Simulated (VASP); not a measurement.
A convergence study with VASP on ZrC (rock salt): one setting is varied, all else stays as given below, so the limit is that of these other settings. The cell's lengths are 1 % over those of the tabulated start and one atom is moved, so it is off equilibrium.

```xyz
2
Lattice="0.0000 2.3735 2.3735 2.3735 0.0000 2.3735 2.3735 2.3735 0.0000" Properties=species:S:1:pos:R:3 pbc="T T T"
Zr     0.0000     0.0000     0.0000
C      2.4341     2.3735     2.3735
```

Calculation: PBE GGA, VASP's PBE PAW potentials (set 64) (plane waves; VASP). The tightest run used: 1000 eV cut-off, 15×15×15 Γ-centred mesh, first-order Methfessel-Paxton smearing of 0.10 eV, potentials Zr_sv C.

The reference is ENCUT = 1000, which took about 3 core-minutes. Times come from single runs on busy shared machines, so they are rough: good to a factor of about 2.

Q: Of the settings ENCUT = 250; ENCUT = 300; ENCUT = 350; ENCUT = 400; ENCUT = 450; ENCUT = 500; ENCUT = 550; ENCUT = 600; ENCUT = 650; ENCUT = 700; ENCUT = 750; ENCUT = 800; ENCUT = 850; ENCUT = 1000, which is the lowest that keeps the difference from the reference in the stress, largest component (GPa) within 0.5 from there on, and what does it cost?

A: ENCUT = 450; its cost over the reference is about 1/4.
```
setting       difference in the stress, largest component (GPa)  cost over the reference
------------  -------------------------------------------------  -----------------------
ENCUT = 250                                               11.81                about 1/7
ENCUT = 300                                                6.28                about 1/6
ENCUT = 350                                                3.01                about 1/6
ENCUT = 400                                                0.91                about 1/4
ENCUT = 450                                                0.14                about 1/4
ENCUT = 500                                                0.00                about 1/4
ENCUT = 550                                                0.05                about 1/2
ENCUT = 600                                                0.09                about 1/2
ENCUT = 650                                                0.09                about 1/2
ENCUT = 700                                                0.09     within a factor of 2
ENCUT = 750                                                0.07     within a factor of 2
ENCUT = 800                                                0.05     within a factor of 2
ENCUT = 850                                                0.03     within a factor of 2
ENCUT = 1000                                               0.00                reference
```

Left out are rungs that failed or repeat a setting and relaxations that didn't move; long series are thinned to 24 rows.

The compound is ZrC in the rock salt structure. The cell was not relaxed at this level, it is distorted from the ideal structure.
